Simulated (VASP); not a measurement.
SrTe (rock salt) relaxed at rising pressure, in one space group throughout; other phases were not tried. The pressures are those reached. These are PBEsol GGA, VASP's PBE PAW potentials (set 64) (plane waves; VASP 6.6.1) values and carry that method's errors.

```csv
P (GPa),V (Å³/atom),k-mesh
0.01,36.176,7×7×7
4.99,32.394,7×7×7
9.93,29.997,7×7×7
19.90,26.844,8×8×8
29.92,24.731,11×11×11
```

A change of mesh leaves a small step in the series.

Fit an equation of state and predict the volume at 45.08 GPa.

Least squares on the third-order Birch-Murnaghan form, P = (3B0/2)(y⁷ − y⁵)[1 + (3/4)(B′ − 4)(y² − 1)] with y = (V0/V)^(1/3), gives V0 = 36.168 Å³/atom, B0 = 36 GPa and B′ = 4.0, and so 22.532 Å³/atom. The run gave 22.487 Å³/atom, -0.2 % from the fit.

Pressures at which the relaxation failed are left out.

The compound is SrTe in the rock salt structure.
